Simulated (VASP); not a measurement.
```yaml
crystal:
  lattice:
    - [0.00000, 3.03117, 3.03117]
    - [3.07664, 0.00000, 3.03117]
    - [3.07664, 3.03117, 0.00000]
  atoms:
    - { symbol: Sr, position: [0.00000, 0.00000, 0.00000] }
    - { symbol: S, position: [0.50000, 0.50000, 0.50000] }
```

Calculation: PBE GGA, VASP's PBE PAW potentials (set 64) (plane waves; VASP). Numerical set-up: 480 eV cut-off, 8×8×8 Γ-centred mesh, Gaussian smearing of 0.050 eV, potentials Sr_sv S.

Task: Give the stress tensor in GPa (positive for a compressed cell).

Result: 
```
-1.48   0.00   0.00
 0.00  -0.28   0.00
 0.00   0.00  -0.28
```
The pressure is its mean diagonal, -0.68 GPa.

The compound is SrS in the rock salt structure. This cell was strained or had an atom moved on purpose.
